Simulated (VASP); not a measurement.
A cell of RuAl (CsCl type) near equilibrium:

```xyz
2
Lattice="3.0014 0.0000 0.0000 0.0000 3.0014 0.0000 0.0000 0.0000 3.0014" Properties=species:S:1:pos:R:3 pbc="T T T"
Al     1.5007     1.5007     1.5007
Ru     0.0000     0.0000     0.0000
```

These are PBE GGA, VASP's PBE PAW potentials (set 64) (plane waves; VASP) values and carry that method's errors.

```tsv
run	ΔE (meV/atom)	σxx	σyy	σzz	largest shear component, with its sign (GPa)	largest force (eV/Å)
as it is	0.0	0.35	0.35	0.35	0.00	0.000
after one change	75.0	4.27	1.39	4.27	0.00	1.498
```
Stress is in GPa, positive when the cell is compressed.

Q: Which change was made?
A) atom 1 (Al) moved by 0.200 Å along y
B) uniaxial strain of -2.0 % along y
C) isotropic strain of -3.0 %
D) isotropic strain of -1.5 %

A: A, atom 1 (Al) moved by 0.200 Å along y

The compound is RuAl in the CsCl type structure. The electron count is odd and the run is not spin-polarised, which forces a metal.
